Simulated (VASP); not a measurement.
# AcN (P6_3/mmc) in VASP: notebook

The runs below take AcN through single point, with PBE.

All numbers are computed with VASP 6.6.1; they aren't measurements. Logs are shortened: lines on timing, memory, paths and dates and some standing lists are left out, and cuts for length are marked.

### Step 1. The cell of the first run

It takes space group P6_3/mmc (No. 194, hexagonal). The conventional cell has a = 4.164 Å, b = 4.164 Å, c = 5.803 Å, α = 90.00°, β = 90.00°, γ = 120.00°. Within 3.7 Å of Ac (site symmetry -3m) lie 6 N at 2.81 Å and 2 Ac at 2.90 Å. Within 3.7 Å of N (site symmetry -6m2) lie 6 Ac at 2.81 Å.

### Step 2. Single point, PBE

Input file INCAR:

```
SYSTEM = AcN
PREC     = Accurate       ! precision mode
ENCUT    = 520            ! plane-wave cutoff, eV
EDIFF    = 1E-6           ! SCF threshold, eV
ISMEAR   = 0              ! smearing method
SIGMA    = 0.05           ! smearing width, eV
LREAL    = .False.        ! projectors in reciprocal space
LASPH    = .True.         ! aspherical terms in the spheres
NELM     = 100            ! most SCF steps
ALGO     = Normal         ! electronic algorithm
ISIF     = 2              ! what is computed and relaxed
LWAVE    = .False.        ! write WAVECAR
LCHARG   = .False.        ! write CHGCAR
GGA      = PE             ! functional
NBANDS   = 24             ! bands
```

Input file KPOINTS:

```
Automatic mesh
0
Gamma
  6 6 4
  0 0 0
```

Input file POSCAR:

```
AcN
1.0
    4.1637481362      0.0000000000      0.0000000000
   -2.0818740682      3.6059116609      0.0000000000
    0.0000000000      0.0000000000      5.8032455372
Ac N
2 2
Direct
    0.0000000000      0.0000000000      0.0000000000
    0.0000000000      0.0000000000      0.5000000000
    0.3333333333      0.6666666667      0.2500000000
    0.6666666667      0.3333333333      0.7500000000
```

Potentials or basis: VASP PAW PBE potentials, release 64 (Ac, N).

Run with:

```bash
cat potpaw_PBE.64/Ac/POTCAR potpaw_PBE.64/N/POTCAR > POTCAR
mpirun -np 1 vasp_std > vasp.out
```

OUTCAR:

```text
SYSTEM = AcN
   PREC = Accurate
   ENCUT = 520
   EDIFF = 1E-6
   ISMEAR = 0
   LREAL = .False.
   LASPH = .True.
   NELM = 100
   ISIF = 2
   GGA = PE

 ion  position               nearest neighbor table
   1  0.000  0.000  0.000-   2 2.90   2 2.90
   2  0.000  0.000  0.500-   1 2.90   1 2.90
   3  0.333  0.667  0.250-
   4  0.667  0.333  0.750-

  LATTYP: Found a hexagonal cell.
 ALAT       =     4.1637481362
 C/A-ratio  =     1.3937551810

  Lattice vectors:

 A1 = (   4.1637481362,   0.0000000000,   0.0000000000)
 A2 = (  -2.0818740682,   3.6059116609,   0.0000000000)
 A3 = (   0.0000000000,   0.0000000000,   5.8032455372)

Analysis of symmetry for initial positions (statically):
=====================================================================
 Subroutine PRICEL returns:
 Original cell was already a primitive cell.

 Routine SETGRP: Setting up the symmetry group for a
 hexagonal supercell.

 Subroutine GETGRP returns: Found 24 space group operations
 (whereof 12 operations were pure point group operations)
 out of a pool of 24 trial point group operations.

The static configuration has the point symmetry D_3d.
 The point group associated with its full space group is D_6h.

Analysis of symmetry for dynamics (positions and initial velocities):
=====================================================================
 Subroutine PRICEL returns:
 Original cell was already a primitive cell.

 Routine SETGRP: Setting up the symmetry group for a
 hexagonal supercell.

 Subroutine GETGRP returns: Found 24 space group operations
 (whereof 12 operations were pure point group operations)
 out of a pool of 24 trial point group operations.

The dynamic configuration has the point symmetry D_3d.
 The point group associated with its full space group is D_6h.

 Subroutine INISYM returns: Found 24 space group operations
 (whereof 12 operations are pure point group operations),
 and found     1 'primitive' translations

----------------------------------------------------------------------------------------

                                     Primitive cell

  volume of cell :      87.1306

  direct lattice vectors                    reciprocal lattice vectors
     4.163748136  0.000000000  0.000000000     0.240168225  0.138661189  0.000000000
    -2.081874068  3.605911661  0.000000000     0.000000000  0.277322379  0.000000000
     0.000000000  0.000000000  5.803245537     0.000000000  0.000000000  0.172317369

  length of vectors
     4.163748136  4.163748136  5.803245537     0.277322379  0.277322379  0.172317369

  position of ions in fractional coordinates (direct lattice)
     0.000000000  0.000000000  0.000000000
     0.000000000  0.000000000  0.500000000
     0.333333333  0.666666667  0.250000000
     0.666666667  0.333333333  0.750000000

  ion indices of the primitive-cell ions
   primitive index   ion index
                 1           1
                 2           2
                 3           3
                 4           4

----------------------------------------------------------------------------------------

 KPOINTS: Automatic mesh

Automatic generation of k-mesh.
 Grid dimensions read from file:
 generate k-points for:    6    6    4

 Generating k-lattice:

  Cartesian coordinates                     Fractional coordinates (reciprocal lattice)
     0.040028038  0.023110198  0.000000000     0.166666667  0.000000000  0.000000000
     0.000000000  0.046220396  0.000000000     0.000000000  0.166666667  0.000000000
     0.000000000  0.000000000  0.043079342     0.000000000  0.000000000  0.250000000

  Length of vectors
     0.046220396  0.046220396  0.043079342

  Shift w.r.t. Gamma in fractional coordinates (k-lattice)
     0.000000000  0.000000000  0.000000000

 Subroutine IBZKPT returns following result:
 ===========================================

 Found     21 irreducible k-points:

 Following reciprocal coordinates:
            Coordinates               Weight
  0.000000  0.000000  0.000000      1.000000
  0.166667  0.000000  0.000000      6.000000
  0.333333  0.000000  0.000000      6.000000
  0.500000  0.000000  0.000000      3.000000
  0.166667  0.166667  0.000000      6.000000
  0.333333  0.166667  0.000000     12.000000
[... 13 lines left out ...]
  0.333333  0.166667  0.500000     12.000000
  0.333333  0.333333  0.500000      2.000000
   k-points           NKPTS =     21   k-points in BZ     NKDIM =     21   number of bands    NBANDS=     24
   number of dos      NEDOS =    301   number of ions     NIONS =      4
   total plane-waves  NPLWV =  49152
   dimension x,y,z NGX =    32 NGY =   32 NGZ =   48
   dimension x,y,z NGXF=    64 NGYF=   64 NGZF=   96
   ions per type =               2   2
   NGX,Y,Z   is equivalent  to a cutoff of  12.78, 12.78, 13.75 a.u.
   NGXF,Y,Z  is equivalent  to a cutoff of  25.55, 25.55, 27.50 a.u.
 SYSTEM =  AcN
   PREC   = accura    normal or accurate (medium, high low for compatibility)
   ISTART =      0    job   : 0-new  1-cont  2-samecut
   ICHARG =      2    charge: 1-file 2-atom 10-const
   ISPIN  =      1    spin polarized calculation?
   LNONCOLLINEAR =      F non collinear calculations
   LSORBIT =      F    spin-orbit coupling
   LASPH  =      T    aspherical Exc in radial PAW
   ENCUT  =  520.0 eV  38.22 Ry    6.18 a.u.   7.74  7.74 10.79*2*pi/ulx,y,z
   NELM   =    100;   NELMIN=  2; NELMDL= -5     # of ELM steps
   EDIFF  = 0.1E-05   stopping-criterion for ELM
   LREAL  =      F    real-space projection
   EDIFFG = 0.1E-04   stopping-criterion for IOM
   NSW    =      0    number of steps for IOM
   IBRION =     -1    ionic relax: 0-MD 1-quasi-New 2-CG
   NFREE  =      0    steps in history (QN), initial steepest desc. (CG)
   ISIF   =      2    stress and relaxation
   ISYM   =      2    0-nonsym 1-usesym 2-fastsym
   POTIM  = 0.5000    time-step for ionic-motion
   TEBEG  =    0.0;   TEEND  =   0.0 temperature during run
   PSTRESS=    0.0 pullay stress
   NELECT =      32.0000    total number of electrons
   NUPDOWN=      -1.0000    fix difference up-down
   EMIN   =  10.00;   EMAX   =-10.00  energy-range for DOS
   EFERMI =   0.00;   METHOD = LEGACY
   ISMEAR =     0;   SIGMA  =   0.05  broadening in eV -4-tet -1-fermi 0-gaus
   EFERMI_NEDOS =   21; number of points for ismear=-14 and -15
   IALGO  =     38    algorithm
   IMIX   =      4    mixing-type and parameters
     AMIX     =   0.40;   BMIX     =  1.00
     AMIX_MAG =   1.60;   BMIX_MAG =  1.00
  volume/ion in A,a.u.               =      21.78       147.00
  Fermi-wavevector in a.u.,A,eV,Ry     =   1.172379  2.215475 18.700831  1.374472
  Thomas-Fermi vector in A             =   2.308808
   LORBIT       =      0    0 simple, 1 ext, 2 COOP (PROOUT), +10 PAW based schemes
   GGA     = PE    functional components
   LHFCALC =     F    Hartree Fock is set to
   AEXX    =    0.0000 exact exchange contribution
   IVDW    =     0    specifies the selected vdW correction
   LEPSILON=     F    determine dielectric tensor
   LRPA    =     F    only Hartree local field effects (RPA)
 non-spin polarized calculation
 Gauss-broadening in eV      SIGMA  =   0.05
  energy-cutoff  :      520.00
  volume of cell :       87.13
 maximum number of plane-waves:      2374
 NGX is ok and might be reduce to    32
   NGX = 15   NGY = 15   NGZ = 21

 number of electron      31.9999998 magnetization

 Free energy of the ion-electron system (eV)
  ---------------------------------------------------
  ext. energy  EPLUGINS =         0.00000000
  ---------------------------------------------------
  free energy    TOTEN  =       -25.82673968 eV

  energy without entropy =      -25.82671241  energy(sigma->0) =      -25.82672604

 E-fermi :   6.2244     XC(G=0): -10.3868

 val. band max:        6.1281363475   @ k =   0.5000   0.0000   0.0000
 cond. band min:       6.3071581883   @ k =   0.0000   0.0000   0.0000
 fundamental gap:      0.1790218408
 Fermi energy:         6.2244067204

 k-point     1 :       0.0000    0.0000    0.0000
  band No.  band energies     occupation
      1     -28.8011      2.00000
      2     -27.8451      2.00000
      3     -11.9462      2.00000
      4      -8.1396      2.00000
      5      -8.1396      2.00000
      6      -7.0196      2.00000
[... 16 lines left out ...]
     23      10.6923      0.00000
     24      10.7116      0.00000

 k-point     2 :       0.1667    0.0000    0.0000
  band No.  band energies     occupation
      1     -28.7910      2.00000
      2     -27.8369      2.00000
      3     -11.8860      2.00000
      4      -8.6203      2.00000
      5      -8.1950      2.00000
      6      -7.2029      2.00000
[... 16 lines left out ...]
     23      10.7030      0.00000
     24      11.0816      0.00000

 k-point     3 :       0.3333    0.0000    0.0000
  band No.  band energies     occupation
      1     -28.7706      2.00000
      2     -27.8204      2.00000
      3     -11.7596      2.00000
      4      -9.2737      2.00000
      5      -8.3022      2.00000
      6      -7.5412      2.00000
[... 16 lines left out ...]
     23      11.2616      0.00000
     24      11.7037      0.00000

 k-point     4 :       0.5000    0.0000    0.0000
  band No.  band energies     occupation
      1     -28.7603      2.00000
      2     -27.8121      2.00000
      3     -11.6933      2.00000
      4      -9.5295      2.00000
      5      -8.3542      2.00000
      6      -7.6985      2.00000
[... 16 lines left out ...]
     23      10.8145      0.00000
     24      11.5661      0.00000

 k-point     5 :       0.1667    0.1667    0.0000
  band No.  band energies     occupation
      1     -28.7757      2.00000
      2     -27.8245      2.00000
      3     -11.7918      2.00000
      4      -9.0708      2.00000
      5      -8.3815      2.00000
      6      -7.4264      2.00000
[... 370 lines left out ...]
 k-point    19 :       0.1667    0.1667    0.5000
  band No.  band energies     occupation
      1     -28.3330      2.00000
      2     -28.3330      2.00000
      3      -9.2594      2.00000
      4      -9.2594      2.00000
      5      -8.3467      2.00000
      6      -8.3467      2.00000
[... 16 lines left out ...]
     23      11.5564      0.00000
     24      11.5566      0.00000

 k-point    20 :       0.3333    0.1667    0.5000
  band No.  band energies     occupation
      1     -28.3189      2.00000
      2     -28.3189      2.00000
      3      -9.1286      2.00000
      4      -9.1286      2.00000
      5      -8.6864      2.00000
      6      -8.6864      2.00000
[... 16 lines left out ...]
     23      11.2819      0.00000
     24      11.2819      0.00000

 k-point    21 :       0.3333    0.3333    0.5000
  band No.  band energies     occupation
      1     -28.3142      2.00000
      2     -28.3142      2.00000
      3      -9.0549      2.00000
      4      -9.0549      2.00000
      5      -8.7024      2.00000
      6      -8.7024      2.00000
[... 16 lines left out ...]
     23      11.6350      0.00000
     24      11.6350      0.00000

------------------------ aborting loop because EDIFF is reached ----------------------------------------

  FORCE on cell =-STRESS in cart. coord.  units (eV):
  Direction    XX          YY          ZZ          XY          YZ          ZX
  --------------------------------------------------------------------------------------
  -------------------------------------------------------------------------------------
  Total      -11.4411572    -11.4411572     19.6297686      0.0000000      0.0000000      0.0000000
  in kB     -210.3827151   -210.3827151    360.9568454      0.0000000      0.0000000      0.0000000
  external PRESSURE =     -19.9361950 kB  Pullay stress =       0.0000000 kB

 VOLUME and BASIS-vectors are now :
 -----------------------------------------------------------------------------
  energy-cutoff  :      520.00
  volume of cell :       87.13
      direct lattice vectors                 reciprocal lattice vectors
     4.163748136  0.000000000  0.000000000     0.240168225  0.138661189  0.000000000
    -2.081874068  3.605911661  0.000000000     0.000000000  0.277322379  0.000000000
     0.000000000  0.000000000  5.803245537     0.000000000  0.000000000  0.172317369

 POSITION                                       TOTAL-FORCE (eV/Angst)
 -----------------------------------------------------------------------------------
      0.00000      0.00000      0.00000         0.000000     -0.000000     -0.000000
      0.00000      0.00000      2.90162         0.000000     -0.000000     -0.000000
     -0.00000      2.40394      1.45081        -0.000000      0.000000     -0.000000
      2.08187      1.20197      4.35243         0.000000     -0.000000      0.000000
 -----------------------------------------------------------------------------------
    total drift:                                0.000000     -0.000000      0.000000

  FREE ENERGIE OF THE ION-ELECTRON SYSTEM (eV)
  ---------------------------------------------------
  free  energy   TOTEN  =       -25.8267396755 eV

  energy  without entropy=      -25.8267124129  energy(sigma->0) =      -25.82672604
```

It took 22 s on 1 thread of Intel Xeon 6975P-C (Granite Rapids), shared host; peak memory 0.24 GiB.

Results:

- Free energy: -25.8267 eV
- Pressure: -2.0 GPa
- Band gap on the k mesh: 0.18 eV, indirect (least direct gap 0.24 eV)

Stress tensor (GPa, compression positive):
```
-21.04   0.00   0.00
  0.00 -21.04   0.00
  0.00   0.00  36.10
```

Levels at points of the mesh, in eV from the valence-band top:
| k point | band 12 | band 13 | band 14 | band 15 | band 16 | band 17 | band 18 | band 19 | band 20 | band 21 |
| --- | --- | --- | --- | --- | --- | --- | --- | --- | --- | --- |
| (0.00, 0.00, 0.00) | -2.43 | -2.42 | -0.60 | -0.60 | -0.06 | 0.18 | 1.66 | 1.66 | 2.28 | 3.15 |
| (0.50, 0.00, 0.00) | -2.38 | -1.49 | -0.58 | -0.24 | 0.00 | 0.24 | 2.69 | 3.92 | 4.23 | 4.44 |
| (0.00, 0.00, 0.50) | -1.62 | -1.57 | -1.57 | -1.57 | -1.57 | 3.11 | 3.11 | 3.11 | 3.11 | 3.53 |
| (0.50, 0.00, 0.50) | -1.76 | -1.15 | -1.15 | -0.72 | -0.72 | 2.80 | 2.80 | 4.21 | 4.21 | 4.52 |

Caveat: spin-orbit coupling is left out, which moves the levels of the heavy elements. A k mesh can miss the band edges.

(Part 1 of 2 ends here.)
